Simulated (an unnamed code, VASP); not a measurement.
# AlP in two plane-wave programs

One calculation is typed for both programs; each brings its own data sets. How far apart do they land? The cell is taken from a series of runs on this material, whose earlier steps may have relaxed, scaled, displaced or heated it; both programs get it as it stands.

Method: plane waves, with VASP 6.6.1 beside it; PBE, in the unnamed code.

### Step 1. The starting structure

The cell holds 2 atoms: 1 Al and 1 P. Cell: a = 3.939 Å, b = 4.088 Å, c = 24.400 Å, α = 90.0°, β = 90.0°, γ = 118.8°. Vacuum lies along c.

As a file:

```
Al P
1.0
     3.93920    0.00000    0.00000
    -1.96960    3.58202    0.00000
     0.00000    0.00000   24.40000
Al P
1 1
Direct
  0.33554 0.67108 0.40984
  0.66446 0.32892 0.40984
```

### Step 2. VASP: zone-centre phonons, PBE, pair 1

Second derivatives magnify differences that forces hide, and they need a tight electronic threshold.

Lines of VASP's logs that name or quote its potential files are left out.

INCAR reads:

```
SYSTEM = AlP
PREC = Accurate
ENCUT = 500
EDIFF = 1E-08
NELM = 120
ISMEAR = 0
SIGMA = 0.01
LREAL = .FALSE.
ALGO = Normal
GGA = PE
NBANDS = 10
LORBIT = 11
LWAVE = .FALSE.
LCHARG = .FALSE.
ISIF = 2
IBRION = 8
LASPH = .TRUE.
GGA_COMPAT = .FALSE.
EFERMI = MIDGAP
NELMDL = -8
KPAR = 2
```

POSCAR reads:

```
AlP
1.0
    3.9391964368      0.0000000000      0.0000000000
   -1.9695982184      3.5820163938      0.0000000000
    0.0000000000      0.0000000000     24.4000000000
Al P
1 1
Direct
    0.3355375135      0.6710750270      0.4098360656
    0.6644624865      0.3289249730      0.4098360656
```

KPOINTS reads:

```
Automatic mesh
0
Gamma
9 9 1
0 0 0
```

Potentials, in the order of the species: Al and P (PBE family, release 64).

The run is started by

```sh
mpirun -np 2 vasp_std
```

Numbers of over 12 decimals in the logs are rounded to 6 here.

The program printed:

```text
[banner, memory and clock lines left out]
running    2 mpi-ranks, on    1 nodes
 distrk:  each k-point on    1 cores,    2 groups
 distr:  one band on    1 cores,    1 groups

 POSCAR found type information on POSCAR AlP
 POSCAR found :  2 types and       2 ions
 LDA part: xc-table for (Slater+PW92), standard interpolation
 POSCAR, INCAR and KPOINTS ok, starting setup
 FFT: planning ... GRIDC
 FFT: planning ... GRID_SOFT
 FFT: planning ... GRID
 WAVECAR not read
 entering main loop
       N       E                     dE             d eps       ncg     rms          rms(c)
DAV:   1     0.423426545149E+02    0.42343E+02   -0.21483E+03   500   0.477E+02
DAV:   2    -0.444009212562E+01   -0.46783E+02   -0.42768E+02   728   0.777E+01
DAV:   3    -0.978760436825E+01   -0.53475E+01   -0.53368E+01   702   0.331E+01
DAV:   4    -0.989269753391E+01   -0.10509E+00   -0.10507E+00   776   0.584E+00
DAV:   5    -0.989332932986E+01   -0.63180E-03   -0.63178E-03   794   0.473E-01
DAV:   6    -0.989333412804E+01   -0.47982E-05   -0.47981E-05   812   0.396E-02
DAV:   7    -0.989333418064E+01   -0.52598E-07   -0.52550E-07   786   0.387E-03
DAV:   8    -0.989333418249E+01   -0.18521E-08   -0.19091E-08   804   0.526E-04    0.438E+00
DAV:   9    -0.933028535856E+01    0.56305E+00   -0.15171E+00   624   0.429E+00    0.264E+00
DAV:  10    -0.926534757608E+01    0.64938E-01   -0.35550E-01   742   0.229E+00    0.142E+00
DAV:  11    -0.925764458312E+01    0.77030E-02   -0.44419E-02   800   0.963E-01    0.520E-01
DAV:  12    -0.925742975848E+01    0.21482E-03   -0.34151E-03   686   0.267E-01    0.160E-01
DAV:  13    -0.925637277260E+01    0.10570E-02   -0.15174E-03   740   0.160E-01    0.554E-02
DAV:  14    -0.925631443711E+01    0.58335E-04   -0.11535E-04   748   0.484E-02    0.321E-02
[...]
DAV:  21    -0.925758048827E+01   -0.35795E-04   -0.24128E-06   696   0.432E-03    0.114E-03
DAV:  22    -0.925758674818E+01   -0.62599E-05   -0.81181E-08   808   0.993E-04    0.584E-04
DAV:  23    -0.925759253365E+01   -0.57855E-05   -0.19538E-07   668   0.122E-03    0.305E-04
DAV:  24    -0.925759318567E+01   -0.65202E-06   -0.10517E-08   768   0.314E-04    0.132E-04
DAV:  25    -0.925759353370E+01   -0.34803E-06   -0.68435E-09   644   0.236E-04    0.926E-05
DAV:  26    -0.925759355371E+01   -0.20012E-07   -0.13955E-10   780   0.657E-05    0.290E-05
DAV:  27    -0.925759356530E+01   -0.11593E-07   -0.54915E-11   596   0.372E-05    0.169E-05
DAV:  28    -0.925759356796E+01   -0.26524E-08    0.45864E-11   720   0.154E-05
   1 F= -.92575936E+01 E0= -.92575936E+01  d E =0.000000E+00
 Linear response reoptimize wavefunctions to high precision
DAV:   1    -0.925759356844E+01   -0.48135E-09    0.59244E-11   622   0.655E-06
DAV:   2    -0.925759356844E+01   -0.78444E-11    0.62408E-11   728   0.802E-07
 Linear response DOF=           6
 Linear response progress:
  Degree of freedom:   1/  6
       N       E                     dE             d eps       ncg     rms          rms(c)
RMM:   1    -0.733282020319E-02   -0.73328E-02    0.91294E-03  1918   0.615E-01
RMM:   2    -0.660562528793E-02    0.72719E-03   -0.68225E-04  1357   0.158E-01    0.805E-02
RMM:   3    -0.648887962125E-02    0.11675E-03   -0.10660E-04  1303   0.534E-02    0.461E-02
RMM:   4    -0.645364467042E-02    0.35235E-04   -0.85157E-05  1376   0.478E-02    0.885E-03
RMM:   5    -0.643052724897E-02    0.23117E-04   -0.76052E-06  1418   0.154E-02    0.181E-03
RMM:   6    -0.642533906976E-02    0.51882E-05   -0.37653E-07  1452   0.375E-03    0.113E-03
RMM:   7    -0.642060774157E-02    0.47313E-05   -0.10673E-07  1414   0.187E-03    0.173E-04
RMM:   8    -0.642028666907E-02    0.32107E-06   -0.98809E-09  1585   0.419E-04    0.100E-04
RMM:   9    -0.642009364339E-02    0.19303E-06   -0.72313E-09  1475   0.174E-04    0.443E-05
RMM:  10    -0.642006761238E-02    0.26031E-07   -0.66664E-09  1464   0.120E-04    0.870E-06
RMM:  11    -0.642001030643E-02    0.57306E-07   -0.62782E-09  1575   0.623E-05    0.388E-06
RMM:  12    -0.642001923544E-02   -0.89290E-08   -0.66312E-09  1661   0.456E-05    0.132E-06
 first order change of Fermi-energy   0.28711E-03
 force on displaced ion       1 direction 1 : -11.990   0.004   0.000
 Linear response progress:
  Degree of freedom:   2/  6
       N       E                     dE             d eps       ncg     rms          rms(c)
RMM:   1    -0.757500442195E-02   -0.75750E-02    0.10562E-02  1159   0.625E-01
RMM:   2    -0.681887718780E-02    0.75613E-03   -0.70052E-04   836   0.159E-01    0.825E-02
RMM:   3    -0.670962389552E-02    0.10925E-03   -0.11727E-04   800   0.546E-02    0.466E-02
RMM:   4    -0.668510772883E-02    0.24516E-04   -0.87636E-05   866   0.473E-02    0.935E-03
RMM:   5    -0.666183712779E-02    0.23271E-04   -0.80727E-06   881   0.158E-02    0.170E-03
RMM:   6    -0.665762256241E-02    0.42146E-05   -0.31679E-07   917   0.360E-03    0.115E-03
RMM:   7    -0.665338316260E-02    0.42394E-05   -0.11451E-07   914   0.178E-03    0.198E-04
RMM:   8    -0.665299193568E-02    0.39123E-06   -0.16767E-08   972   0.450E-04    0.109E-04
RMM:   9    -0.665276913637E-02    0.22280E-06   -0.87378E-09   945   0.218E-04    0.414E-05
RMM:  10    -0.665277026264E-02   -0.11263E-08   -0.78490E-09   975   0.117E-04    0.186E-05
 first order change of Fermi-energy   0.19293E-01
[...]
RMM:   2    -0.494840004022E-01   -0.45195E-03   -0.17865E-03  1333   0.273E-01    0.129E-01
RMM:   3    -0.497203511957E-01   -0.23635E-03   -0.37270E-04  1242   0.953E-02    0.636E-02
RMM:   4    -0.501552492460E-01   -0.43490E-03   -0.20359E-04  1288   0.617E-02    0.168E-02
RMM:   5    -0.502151480638E-01   -0.59899E-04   -0.12011E-05  1413   0.215E-02    0.835E-03
RMM:   6    -0.502000933671E-01    0.15055E-04   -0.67234E-07  1519   0.475E-03    0.641E-03
RMM:   7    -0.502042249913E-01   -0.41316E-05   -0.34452E-07  1396   0.261E-03    0.852E-04
RMM:   8    -0.502071623497E-01   -0.29374E-05   -0.18427E-07  1453   0.813E-04    0.279E-04
RMM:   9    -0.502074571198E-01   -0.29477E-06   -0.16830E-07  1431   0.514E-04    0.127E-04
RMM:  10    -0.502076945831E-01   -0.23746E-06   -0.16237E-07  1598   0.240E-04    0.284E-05
RMM:  11    -0.502078022274E-01   -0.10764E-06   -0.15829E-07  1486   0.184E-04    0.164E-05
RMM:  12    -0.502077727123E-01    0.29515E-07   -0.16618E-07  1712   0.166E-04    0.460E-06
RMM:  13    -0.502077765004E-01   -0.37881E-08   -0.17202E-07  1523   0.163E-04    0.631E-07
RMM:  14    -0.502077752359E-01    0.12644E-08   -0.27303E-07  1615   0.161E-04    0.425E-07
RMM:  15    -0.502077747755E-01    0.46036E-09   -0.31602E-07  1477   0.161E-04    0.156E-07
RMM:  16    -0.502077744907E-01    0.28480E-09   -0.28754E-07  1460   0.160E-04    0.275E-07
RMM:  17    -0.502077742201E-01    0.27059E-09   -0.29258E-07  1503   0.160E-04    0.179E-07
RMM:  18    -0.502077740069E-01    0.21327E-09   -0.29193E-07  1516   0.160E-04    0.803E-08
 first order change of Fermi-energy  -0.61805E-03
 force on displaced ion       2 direction 1 : -11.991   0.008   0.000
 Linear response progress:
  Degree of freedom:   5/  6
       N       E                     dE             d eps       ncg     rms          rms(c)
RMM:   1    -0.499691940264E-01   -0.49969E-01    0.69163E-02  1133   0.148E+00
RMM:   2    -0.502132555406E-01   -0.24406E-03   -0.18381E-03   830   0.277E-01    0.137E-01
RMM:   3    -0.504130335313E-01   -0.19978E-03   -0.45844E-04   748   0.103E-01    0.661E-02
RMM:   4    -0.508465683767E-01   -0.43353E-03   -0.23545E-04   795   0.658E-02    0.175E-02
RMM:   5    -0.508948355490E-01   -0.48267E-04   -0.14537E-05   872   0.233E-02    0.857E-03
RMM:   6    -0.508829273433E-01    0.11908E-04   -0.87243E-07   970   0.509E-03    0.686E-03
RMM:   7    -0.508861612155E-01   -0.32339E-05   -0.55358E-07   906   0.255E-03    0.977E-04
RMM:   8    -0.508916146832E-01   -0.54535E-05   -0.43467E-07   918   0.124E-03    0.272E-04
RMM:   9    -0.508923367686E-01   -0.72209E-06   -0.37072E-07   963   0.698E-04    0.976E-05
RMM:  10    -0.508925565027E-01   -0.21973E-06   -0.36559E-07   979   0.313E-04    0.397E-05
RMM:  11    -0.508926060415E-01   -0.49539E-07   -0.38153E-07   997   0.262E-04    0.130E-05
RMM:  12    -0.508925569814E-01    0.49060E-07   -0.46397E-07  1035   0.248E-04    0.114E-05
RMM:  13    -0.508925671921E-01   -0.10211E-07   -0.52056E-07  1035   0.271E-04    0.619E-06
RMM:  14    -0.508925674986E-01   -0.30653E-09   -0.39871E-07  1071   0.232E-04    0.408E-06
RMM:  15    -0.508925557135E-01    0.11785E-07   -0.45418E-07  1059   0.231E-04    0.296E-06
RMM:  16    -0.508925551614E-01    0.55208E-09   -0.41204E-07  1037   0.225E-04    0.158E-06
RMM:  17    -0.508925545697E-01    0.59170E-09   -0.44433E-07  1055   0.228E-04    0.186E-06
RMM:  18    -0.508925555856E-01   -0.10159E-08   -0.45861E-07   994   0.222E-04    0.115E-06
RMM:  19    -0.508925557366E-01   -0.15106E-09   -0.44008E-07   987   0.221E-04    0.459E-07
RMM:  20    -0.508925567963E-01   -0.10597E-08   -0.42585E-07  1007   0.221E-04    0.457E-07
RMM:  21    -0.508925561678E-01    0.62855E-09   -0.44946E-07   929   0.221E-04    0.446E-07
RMM:  22    -0.508925561422E-01    0.25605E-10   -0.47577E-07   869   0.220E-04    0.260E-07
RMM:  23    -0.508925560179E-01    0.12430E-09   -0.48736E-07   870   0.220E-04    0.249E-07
RMM:  24    -0.508925557547E-01    0.26321E-09   -0.48508E-07   907   0.220E-04    0.607E-08
 first order change of Fermi-energy  -0.14210E-01
 force on displaced ion       2 direction 2 :   0.000 -11.318   0.000
 Linear response progress:
  Degree of freedom:   6/  6
       N       E                     dE             d eps       ncg     rms          rms(c)
RMM:   1    -0.656390536649E-01   -0.65639E-01    0.53149E-02   950   0.139E+00
RMM:   2    -0.660490901137E-01   -0.41004E-03   -0.25777E-03   827   0.294E-01    0.479E-02
RMM:   3    -0.661428168558E-01   -0.93727E-04   -0.26142E-04   912   0.781E-02    0.329E-02
RMM:   4    -0.661949903122E-01   -0.52173E-04   -0.38643E-05   951   0.252E-02    0.205E-02
RMM:   5    -0.661991069569E-01   -0.41166E-05   -0.54902E-06   899   0.120E-02    0.426E-03
RMM:   6    -0.661942131256E-01    0.48938E-05   -0.49509E-07   916   0.285E-03    0.180E-03
RMM:   7    -0.661928255611E-01    0.13876E-05   -0.55615E-07  1008   0.232E-03    0.886E-04
RMM:   8    -0.661915658871E-01    0.12597E-05   -0.29763E-07   994   0.774E-04    0.396E-04
RMM:   9    -0.661843688048E-01    0.71971E-05   -0.57997E-07   988   0.183E-03    0.158E-04
RMM:  10    -0.661851593777E-01   -0.79057E-06   -0.29441E-07   963   0.652E-04    0.101E-04
RMM:  11    -0.661851863755E-01   -0.26998E-07   -0.38001E-07  1015   0.871E-04    0.638E-05
RMM:  12    -0.661851468502E-01    0.39525E-07   -0.29358E-07  1033   0.461E-04    0.345E-05
RMM:  13    -0.661848515520E-01    0.29530E-06   -0.28913E-07  1051   0.469E-04    0.277E-05
RMM:  14    -0.661849405159E-01   -0.88964E-07   -0.26658E-07  1045   0.347E-04    0.125E-05
[...]
RMM:  21    -0.661849136673E-01    0.22400E-09   -0.29157E-07   878   0.304E-04    0.237E-07
RMM:  22    -0.661849139186E-01   -0.25136E-09   -0.35602E-07   863   0.304E-04    0.184E-07
RMM:  23    -0.661849140005E-01   -0.81808E-10   -0.33705E-07   881   0.304E-04    0.151E-07
RMM:  24    -0.661849136328E-01    0.36761E-09   -0.35341E-07   942   0.303E-04    0.294E-07
RMM:  25    -0.661849128974E-01    0.73547E-09   -0.33993E-07   974   0.303E-04    0.309E-07
RMM:  26    -0.661849130994E-01   -0.20205E-09   -0.34321E-07   937   0.303E-04    0.374E-07
RMM:  27    -0.661849135489E-01   -0.44945E-09   -0.33384E-07   928   0.303E-04    0.234E-07
RMM:  28    -0.661849142913E-01   -0.74241E-09   -0.33611E-07   981   0.303E-04    0.666E-08
 first order change of Fermi-energy   0.27942E-04
 force on displaced ion       2 direction 3 :   0.000  -0.001  -0.478
 Linear response finished
```

From OUTCAR (step 2):

```text
ion  position               nearest neighbor table
   1  0.336  0.671  0.410-   2 2.32   2 2.32   2 2.36
   2  0.664  0.329  0.410-   1 2.32   1 2.32   1 2.36

  LATTYP: Found a base centered orthorhombic cell.
 ALAT       =     3.9391964368
 B/A-ratio  =     1.8186533478
 C/A-ratio  =     6.1941566996

 Subroutine GETGRP returns: Found  4 space group operations
 (whereof  2 operations were pure point group operations)

The static configuration has the point symmetry C_1h.
 The point group associated with its full space group is C_2v.

 Found     25 irreducible k-points:

   k-points           NKPTS =     25   k-points in BZ     NKDIM =     25   number of bands    NBANDS=     10

   dimension x,y,z NGX =    30 NGY =   30 NGZ =  180
   dimension x,y,z NGXF=    60 NGYF=   60 NGZF=  360

   ENCUT  =  500.0 eV  36.75 Ry    6.06 a.u.   7.18  7.45 44.49*2*pi/ulx,y,z

   NELECT =       8.0000    total number of electrons

 k-points in reciprocal lattice and weights: Automatic mesh
   0.00000000  0.00000000  0.00000000       0.012
   0.11111111 -0.00000000  0.00000000       0.049
   0.22222222  0.00000000  0.00000000       0.049
   0.33333333  0.00000000  0.00000000       0.049
   0.44444444  0.00000000  0.00000000       0.049
   0.00000000  0.11111111  0.00000000       0.025
   0.11111111  0.11111111  0.00000000       0.049
   0.22222222  0.11111111  0.00000000       0.049
   0.33333333  0.11111111  0.00000000       0.049
[...]
0.00000000  0.44444444  0.00000000       0.025
   0.11111111  0.44444444  0.00000000       0.025

 average (electrostatic) potential at core
       1 -84.4764       2 -91.4172

  Total       -1.2164778     -2.9747772     -0.0048489      0.0000000      0.0000000      0.0000000
  in kB       -5.6609555    -13.8433118     -0.0225646      0.0000000      0.0000000      0.0000000
  external PRESSURE =      -6.5089439 kB  Pullay stress =       0.0000000 kB

  energy-cutoff  :      500.00
  volume of cell :      344.29
      direct lattice vectors                 reciprocal lattice vectors
     3.939196437  0.000000000  0.000000000     0.253858881  0.139586184  0.000000000
    -1.969598218  3.582016394  0.000000000     0.000000000  0.279172368  0.000000000
     0.000000000  0.000000000 24.400000000     0.000000000  0.000000000  0.040983607

 POSITION                                       TOTAL-FORCE (eV/Angst)
 -----------------------------------------------------------------------------------
      0.00000      2.40380     10.00000         0.000000     -0.000508      0.000000
      1.96960      1.17821     10.00000         0.000000      0.000508      0.000000
 -----------------------------------------------------------------------------------
    total drift:                                0.000000      0.000006      0.000002

 Eigenvectors and eigenvalues of the dynamical matrix
 ----------------------------------------------------

   1 f  =   14.255604 THz    89.570599 2PiTHz  475.515749 cm-1    58.956412 meV
             X         Y         Z           dx          dy          dz
      0.000000  2.403802 10.000000    -0.731050    0.000000    0.000000
      1.969598  1.178215 10.000000     0.682324   -0.000000    0.000000

   2 f  =   13.848245 THz    87.011088 2PiTHz  461.927721 cm-1    57.271712 meV
             X         Y         Z           dx          dy          dz
      0.000000  2.403802 10.000000     0.000000    0.730980    0.000000
      1.969598  1.178215 10.000000    -0.000000   -0.682399    0.000000

   3 f  =    2.843742 THz    17.867759 2PiTHz   94.857031 cm-1    11.760768 meV
             X         Y         Z           dx          dy          dz
      0.000000  2.403802 10.000000     0.000000    0.000000    0.730165
      1.969598  1.178215 10.000000     0.000000    0.000000   -0.683270

   4 f/i=    0.000225 THz     0.001416 2PiTHz    0.007515 cm-1     0.000932 meV
             X         Y         Z           dx          dy          dz
      0.000000  2.403802 10.000000     0.682324    0.000000    0.000000
      1.969598  1.178215 10.000000     0.731050    0.000000    0.000000

   5 f/i=    0.001624 THz     0.010205 2PiTHz    0.054177 cm-1     0.006717 meV
             X         Y         Z           dx          dy          dz
      0.000000  2.403802 10.000000    -0.000000    0.682399    0.000000
      1.969598  1.178215 10.000000    -0.000000    0.730980    0.000000

   6 f/i=    0.003727 THz     0.023418 2PiTHz    0.124322 cm-1     0.015414 meV
             X         Y         Z           dx          dy          dz
      0.000000  2.403802 10.000000     0.000000    0.000000   -0.683270
      1.969598  1.178215 10.000000     0.000000    0.000000   -0.730165

 ELASTIC MODULI CONTR FROM IONIC RELAXATION (kBar)
 Direction    XX          YY          ZZ          XY          YZ          ZX
 --------------------------------------------------------------------------------
 XX         -28.7015     16.3083     -0.0119      0.0000      0.0000      0.0000
 YY          16.3083     -9.2664      0.0068      0.0000      0.0000      0.0000
 ZZ          -0.0119      0.0068     -0.0000      0.0000      0.0000      0.0000
 XY           0.0000      0.0000      0.0000    -27.5456      0.0000      0.0000
 YZ           0.0000      0.0000      0.0000      0.0000     -0.0000      0.0000
 ZX           0.0000      0.0000      0.0000      0.0000      0.0000      0.0000
 --------------------------------------------------------------------------------
```

The gap is read on the k-mesh alone, so it is an upper bound where the band edges lie off the mesh. Energies printed during the response cycles are not total energies of the cell.

(Part 1 of 2 ends here.)

[Lines on the potential files, build, host, timing and source positions are cut from VASP's logs without a mark.]

[Logs are printed without paths, hosts, clocks, repeated set-up lines and the standing remarks that a program may print on its own settings, such as how far it seeks lower states.]

[Hosts, paths, dates, database ids (printed as entryN), source tags and the programs' standing remarks are cut or masked in the printed files.]

[VASP runs that did not converge can be left out without a line of their own.]
